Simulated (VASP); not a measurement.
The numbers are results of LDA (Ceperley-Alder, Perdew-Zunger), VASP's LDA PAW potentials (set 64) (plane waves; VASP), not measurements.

VASP ran on this input.

### KPOINTS
```
Automatic
0
G
  5 4 8
```

File POSCAR:
```
P2Ru
1
    5.0227370000     0.0000000000     0.0000000000
    0.0000000000     5.7993360000     0.0000000000
    0.0000000000     0.0000000000     2.8479720000
P Ru
4 2
Direct
  0.3376800000   0.8738100000   0.5000000000
  0.6623200000   0.1261900000   0.5000000000
  0.8376800000   0.6261900000   0.0000000000
  0.1623200000   0.3738100000   0.0000000000
  0.5000000000   0.5000000000   0.5000000000
  0.0000000000   0.0000000000   0.0000000000
```

**INCAR**
```
SYSTEM = P2Ru
PREC = Accurate; ENCUT = 300; LREAL = .FALSE.
LASPH = .TRUE.
EDIFF = 1E-6; NELM = 100; ALGO = Normal
LMAXMIX = 4
ISMEAR = -1; SIGMA = 0.01
ISIF = 2
LWAVE = .FALSE.; LCHARG = .FALSE.
```

KPOINTS_OPT:
```
k-points along high-symmetry lines
5
Line-mode
Reciprocal
  0.000000   0.000000   0.000000 ! GAMMA
  0.500000   0.000000   0.000000 ! X

  0.500000   0.000000   0.000000 ! X
  0.500000   0.500000   0.000000 ! S

  0.500000   0.500000   0.000000 ! S
  0.000000   0.500000   0.000000 ! Y

  0.000000   0.500000   0.000000 ! Y
  0.000000   0.000000   0.000000 ! GAMMA

  0.000000   0.000000   0.000000 ! GAMMA
  0.000000   0.000000   0.500000 ! Z

  0.000000   0.000000   0.500000 ! Z
  0.500000   0.000000   0.500000 ! U

  0.500000   0.000000   0.500000 ! U
  0.500000   0.500000   0.500000 ! R

  0.500000   0.500000   0.500000 ! R
  0.000000   0.500000   0.500000 ! T

  0.000000   0.500000   0.500000 ! T
  0.000000   0.000000   0.500000 ! Z

  0.500000   0.000000   0.000000 ! X
  0.500000   0.000000   0.500000 ! U

  0.000000   0.500000   0.000000 ! Y
  0.000000   0.500000   0.500000 ! T

  0.500000   0.500000   0.000000 ! S
  0.500000   0.500000   0.500000 ! R
```

POTCAR, in this order: P Ru_pv (LDA.64 set). Program: vasp_std.

At this cut-off the stress carries a Pulay error, which pulls relaxed volumes low. The path is coarsely sampled, so an indirect gap can come out somewhat too large.

**Question.** Estimate the energy per atom (σ→0), pressure, band gap (over mesh and band path).

**Answer.** 
The energy per atom (σ→0) is -799.8 kJ/mol of atoms and the band gap (over mesh and band path) comes out as 0.43 eV. The pressure comes out as 4.15 GPa.

### OSZICAR
```
...
DAV:   9    -0.497396341415E+02    0.40894E-03   -0.59552E-02  3140   0.133E+00    0.353E-01
DAV:  10    -0.497390044658E+02    0.62968E-03   -0.45806E-03  2968   0.503E-01    0.166E-01
DAV:  11    -0.497389664295E+02    0.38036E-04   -0.38405E-04  2872   0.133E-01    0.430E-02
DAV:  12    -0.497389614205E+02    0.50090E-05   -0.62210E-05  2888   0.589E-02    0.208E-02
DAV:  13    -0.497389614140E+02    0.65165E-08   -0.65515E-06  2800   0.134E-02
   1 F= -.49738961E+02 E0= -.49738961E+02  d E =-.761149E-11
       N       E                     dE             ncg
       N       E                     dE             ncg
```

The structure comes from a computed database's P2Ru entry, with the cell scaled from the database's size, so the pressure belongs to this scaled cell; how it stands against other phases isn't given here. The cell was not relaxed at this level.
